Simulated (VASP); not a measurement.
# LaMg (Pm-3m) in VASP: notebook

The runs below take LaMg through single point, relaxation of cell and atoms, with PBEsol.

Program: VASP 6.6.1. These are calculated values, not measurements. Logs are shortened: lines on timing, memory, paths and dates and some standing lists are left out, and cuts for length are marked.

### Step 1. The cell of the first run

The structure is cubic, space group Pm-3m (No. 221). The conventional cell has a = 3.906 Å, b = 3.906 Å, c = 3.906 Å, α = 90.00°, β = 90.00°, γ = 90.00°. Within 4.4 Å of La (site symmetry m-3m) lie 8 Mg at 3.38 Å and 6 La at 3.91 Å. Within 4.4 Å of Mg (site symmetry m-3m) lie 8 La at 3.38 Å and 6 Mg at 3.91 Å.

### Step 2. Single point, PBEsol

File INCAR:

```
SYSTEM = LaMg
PREC = Accurate
ENCUT = 520
EDIFF = 1E-7
ISMEAR = 0
SIGMA = 0.1
LREAL = .FALSE.
LASPH = .TRUE.
NELM = 60
ALGO = Normal
ISIF = 2
LWAVE = .FALSE.
LCHARG = .TRUE.
GGA = PS
LELF = .TRUE.
LVHAR = .TRUE.
NBANDS = 14
```

File KPOINTS:

```
Automatic mesh
0
G
  10 10 10
  0 0 0
```

File POSCAR:

```
LaMg
1.0
    3.9055988391      0.0000000000      0.0000000000
    0.0000000000      3.9055988391      0.0000000000
    0.0000000000      0.0000000000      3.9055988391
La Mg
1 1
Direct
    0.0000000000      0.0000000000      0.0000000000
    0.5000000000      0.5000000000      0.5000000000
```

Potentials or basis: VASP PAW PBE potentials, release 64 (La, Mg).

Launch:

```
$ cat potpaw_PBE.64/La/POTCAR potpaw_PBE.64/Mg/POTCAR > POTCAR
$ mpirun -np 1 vasp_std > vasp.out
```

OUTCAR:

```text
SYSTEM = LaMg
   PREC = Accurate
   ENCUT = 520
   EDIFF = 1E-7
   ISMEAR = 0
   LREAL = .FALSE.
   LASPH = .TRUE.
   NELM = 60
   ISIF = 2
   GGA = PS

 ion  position               nearest neighbor table
   1  0.000  0.000  0.000-   2 3.38   2 3.38   2 3.38   2 3.38   2 3.38   2 3.38   2 3.38   2 3.38

   2  0.500  0.500  0.500-   1 3.38   1 3.38   1 3.38   1 3.38   1 3.38   1 3.38   1 3.38   1 3.38

  LATTYP: Found a simple cubic cell.
 ALAT       =     3.9055988391

  Lattice vectors:

 A1 = (   3.9055988391,   0.0000000000,   0.0000000000)
 A2 = (   0.0000000000,   3.9055988391,   0.0000000000)
 A3 = (   0.0000000000,   0.0000000000,   3.9055988391)

Analysis of symmetry for initial positions (statically):
=====================================================================
 Subroutine PRICEL returns:
 Original cell was already a primitive cell.

 Routine SETGRP: Setting up the symmetry group for a
 simple cubic supercell.

 Subroutine GETGRP returns: Found 48 space group operations
 (whereof 48 operations were pure point group operations)
 out of a pool of 48 trial point group operations.

The static configuration has the point symmetry O_h .

Analysis of symmetry for dynamics (positions and initial velocities):
=====================================================================
 Subroutine PRICEL returns:
 Original cell was already a primitive cell.

 Routine SETGRP: Setting up the symmetry group for a
 simple cubic supercell.

 Subroutine GETGRP returns: Found 48 space group operations
 (whereof 48 operations were pure point group operations)
 out of a pool of 48 trial point group operations.

The dynamic configuration has the point symmetry O_h .

 Subroutine INISYM returns: Found 48 space group operations
 (whereof 48 operations are pure point group operations),
 and found     1 'primitive' translations

----------------------------------------------------------------------------------------

                                     Primitive cell

  volume of cell :      59.5748

  direct lattice vectors                    reciprocal lattice vectors
     3.905598839  0.000000000  0.000000000     0.256042682  0.000000000  0.000000000
     0.000000000  3.905598839  0.000000000     0.000000000  0.256042682  0.000000000
     0.000000000  0.000000000  3.905598839     0.000000000  0.000000000  0.256042682

  length of vectors
     3.905598839  3.905598839  3.905598839     0.256042682  0.256042682  0.256042682

  position of ions in fractional coordinates (direct lattice)
     0.000000000  0.000000000  0.000000000
     0.500000000  0.500000000  0.500000000

  ion indices of the primitive-cell ions
   primitive index   ion index
                 1           1
                 2           2

----------------------------------------------------------------------------------------

 KPOINTS: Automatic mesh

Automatic generation of k-mesh.
 Grid dimensions read from file:
 generate k-points for:   10   10   10

 Generating k-lattice:

  Cartesian coordinates                     Fractional coordinates (reciprocal lattice)
     0.025604268  0.000000000  0.000000000     0.100000000  0.000000000  0.000000000
     0.000000000  0.025604268  0.000000000     0.000000000  0.100000000  0.000000000
     0.000000000  0.000000000  0.025604268     0.000000000  0.000000000  0.100000000

  Length of vectors
     0.025604268  0.025604268  0.025604268

  Shift w.r.t. Gamma in fractional coordinates (k-lattice)
     0.000000000  0.000000000  0.000000000

 Subroutine IBZKPT returns following result:
 ===========================================

 Found     56 irreducible k-points:

 Following reciprocal coordinates:
            Coordinates               Weight
  0.000000  0.000000  0.000000      1.000000
  0.100000  0.000000  0.000000      6.000000
  0.200000  0.000000  0.000000      6.000000
  0.300000  0.000000  0.000000      6.000000
  0.400000  0.000000  0.000000      6.000000
  0.500000  0.000000  0.000000      3.000000
[... 16 lines left out ...]
  0.200000  0.100000  0.100000     24.000000
  0.300000  0.100000  0.100000     24.000000
 [... further k-points ...]
   k-points           NKPTS =     56   k-points in BZ     NKDIM =     56   number of bands    NBANDS=     14
   number of dos      NEDOS =    301   number of ions     NIONS =      2
   total plane-waves  NPLWV =  27000
   dimension x,y,z NGX =    30 NGY =   30 NGZ =   30
   dimension x,y,z NGXF=    60 NGYF=   60 NGZF=   60
   ions per type =               1   1
   NGX,Y,Z   is equivalent  to a cutoff of  12.77, 12.77, 12.77 a.u.
   NGXF,Y,Z  is equivalent  to a cutoff of  25.54, 25.54, 25.54 a.u.
 SYSTEM =  LaMg
   PREC   = accura    normal or accurate (medium, high low for compatibility)
   ISTART =      0    job   : 0-new  1-cont  2-samecut
   ICHARG =      2    charge: 1-file 2-atom 10-const
   ISPIN  =      1    spin polarized calculation?
   LNONCOLLINEAR =      F non collinear calculations
   LSORBIT =      F    spin-orbit coupling
   LASPH  =      T    aspherical Exc in radial PAW
   ENCUT  =  520.0 eV  38.22 Ry    6.18 a.u.   7.26  7.26  7.26*2*pi/ulx,y,z
   NELM   =     60;   NELMIN=  2; NELMDL= -5     # of ELM steps
   EDIFF  = 0.1E-06   stopping-criterion for ELM
   LREAL  =      F    real-space projection
   EDIFFG = 0.1E-05   stopping-criterion for IOM
   NSW    =      0    number of steps for IOM
   IBRION =     -1    ionic relax: 0-MD 1-quasi-New 2-CG
   NFREE  =      0    steps in history (QN), initial steepest desc. (CG)
   ISIF   =      2    stress and relaxation
   ISYM   =      2    0-nonsym 1-usesym 2-fastsym
   POTIM  = 0.5000    time-step for ionic-motion
   TEBEG  =    0.0;   TEEND  =   0.0 temperature during run
   PSTRESS=    0.0 pullay stress
   NELECT =      13.0000    total number of electrons
   NUPDOWN=      -1.0000    fix difference up-down
   EMIN   =  10.00;   EMAX   =-10.00  energy-range for DOS
   EFERMI =   0.00;   METHOD = LEGACY
   ISMEAR =     0;   SIGMA  =   0.10  broadening in eV -4-tet -1-fermi 0-gaus
   EFERMI_NEDOS =   21; number of points for ismear=-14 and -15
   IALGO  =     38    algorithm
   IMIX   =      4    mixing-type and parameters
     AMIX     =   0.40;   BMIX     =  1.00
     AMIX_MAG =   1.60;   BMIX_MAG =  1.00
  volume/ion in A,a.u.               =      29.79       201.02
  Fermi-wavevector in a.u.,A,eV,Ry     =   0.985602  1.862518 13.216858  0.971412
  Thomas-Fermi vector in A             =   2.116921
   LORBIT       =      0    0 simple, 1 ext, 2 COOP (PROOUT), +10 PAW based schemes
   GGA     = PS    functional components
   LHFCALC =     F    Hartree Fock is set to
   AEXX    =    0.0000 exact exchange contribution
   IVDW    =     0    specifies the selected vdW correction
   LEPSILON=     F    determine dielectric tensor
   LRPA    =     F    only Hartree local field effects (RPA)
 non-spin polarized calculation
 Gauss-broadening in eV      SIGMA  =   0.10
  energy-cutoff  :      520.00
  volume of cell :       59.57
 maximum number of plane-waves:      1628
 NGX is ok and might be reduce to    30
   NGX = 15   NGY = 15   NGZ = 15

 number of electron      13.0000002 magnetization

 Free energy of the ion-electron system (eV)
  ---------------------------------------------------
  ext. energy  EPLUGINS =         0.00000000
  ---------------------------------------------------
  free energy    TOTEN  =        -7.26759275 eV

  energy without entropy =       -7.26095058  energy(sigma->0) =       -7.26427166

 E-fermi :   5.7115     XC(G=0):  -9.2816

 val. band max:        5.6574056886   @ k =   0.2000   0.2000   0.1000
 cond. band min:       5.7664072617   @ k =   0.4000   0.0000   0.0000
 fundamental gap:      0.1090015732
 Fermi energy:         5.7115368342

 k-point     1 :       0.0000    0.0000    0.0000
  band No.  band energies     occupation
      1     -27.0892      2.00000
      2     -10.5269      2.00000
      3     -10.5269      2.00000
      4     -10.5269      2.00000
      5       0.8355      2.00000
      6       5.0675      2.00000
      7       5.0675      2.00000
      8       7.4923      0.00000
      9       7.4923      0.00000
     10       7.4923      0.00000
     11       7.5773      0.00000
     12       7.5773      0.00000
     13       7.5773      0.00000
     14       7.7752      0.00000

 k-point     2 :       0.1000    0.0000    0.0000
  band No.  band energies     occupation
      1     -27.0852      2.00000
      2     -10.5864      2.00000
      3     -10.5217      2.00000
      4     -10.5217      2.00000
      5       0.9802      2.00000
      6       5.1248      2.00000
      7       5.1514      2.00000
      8       7.4303      0.00000
      9       7.4811      0.00000
     10       7.4811      0.00000
     11       7.5563      0.00000
     12       7.5772      0.00000
     13       7.5772      0.00000
     14       7.7653      0.00000

 k-point     3 :       0.2000    0.0000    0.0000
  band No.  band energies     occupation
      1     -27.0747      2.00000
      2     -10.7378      2.00000
      3     -10.5079      2.00000
      4     -10.5079      2.00000
      5       1.3853      2.00000
      6       5.2679      2.00000
      7       5.2878      2.00000
      8       7.2949      0.00000
      9       7.4290      0.00000
     10       7.4290      0.00000
     11       7.4912      0.00000
     12       7.5792      0.00000
     13       7.5792      0.00000
     14       7.7408      0.00000
[... 324 lines left out ...]
 k-point    23 :       0.2000    0.1000    0.1000
  band No.  band energies     occupation
      1     -27.0668      2.00000
      2     -10.7250      2.00000
      3     -10.5638      2.00000
      4     -10.5561      2.00000
      5       1.6450      2.00000
      6       5.4055      1.99998
      7       5.4284      1.99994
      8       7.0081      0.00000
      9       7.2081      0.00000
     10       7.4044      0.00000
     11       7.5931      0.00000
     12       7.6032      0.00000
     13       7.6130      0.00000
     14       7.7215      0.00000

 k-point    24 :       0.3000    0.1000    0.1000
  band No.  band energies     occupation
      1     -27.0538      2.00000
      2     -10.9013      2.00000
      3     -10.5452      2.00000
      4     -10.5381      2.00000
      5       2.2096      2.00000
      6       5.1084      2.00000
      7       5.6465      1.64250
      8       6.8791      0.00000
      9       7.0650      0.00000
     10       7.4298      0.00000
     11       7.5856      0.00000
     12       7.5939      0.00000
     13       7.6159      0.00000
     14       7.7046      0.00000

 [... further k-points ...]
[... 5 lines left out ...]
  --------------------------------------------------------------------------------------
  -------------------------------------------------------------------------------------
  Total        0.0014216      0.0014216      0.0014216      0.0000000      0.0000000      0.0000000
  in kB        0.0382324      0.0382324      0.0382324      0.0000000      0.0000000      0.0000000
  external PRESSURE =       0.0382324 kB  Pullay stress =       0.0000000 kB

 VOLUME and BASIS-vectors are now :
 -----------------------------------------------------------------------------
  energy-cutoff  :      520.00
  volume of cell :       59.57
      direct lattice vectors                 reciprocal lattice vectors
     3.905598839  0.000000000  0.000000000     0.256042682  0.000000000  0.000000000
     0.000000000  3.905598839  0.000000000     0.000000000  0.256042682  0.000000000
     0.000000000  0.000000000  3.905598839     0.000000000  0.000000000  0.256042682

 POSITION                                       TOTAL-FORCE (eV/Angst)
 -----------------------------------------------------------------------------------
      0.00000      0.00000      0.00000         0.000000      0.000000      0.000000
      1.95280      1.95280      1.95280         0.000000      0.000000      0.000000
 -----------------------------------------------------------------------------------
    total drift:                                0.000000     -0.000000     -0.000000

  FREE ENERGIE OF THE ION-ELECTRON SYSTEM (eV)
  ---------------------------------------------------
  free  energy   TOTEN  =        -7.2675927534 eV

  energy  without entropy=       -7.2609505764  energy(sigma->0) =       -7.26427166
```

Wall time 32 s (1 thread of Intel Xeon 6975P-C (Granite Rapids), shared host); peak memory 0.22 GiB.

What came out:

```yaml
Free_energy: -7.2676 eV
Pressure: 0.0 GPa
Band_gap_on_the_k_mesh: zero (an odd number of electrons rules out a gap without spin polarisation)
```

Caveat: the PAW data sets were made with another functional, which shifts forces and pressure a little; spin-orbit coupling is left out, which moves the levels of the heavy elements.

(Continued in part 2 of 2.)
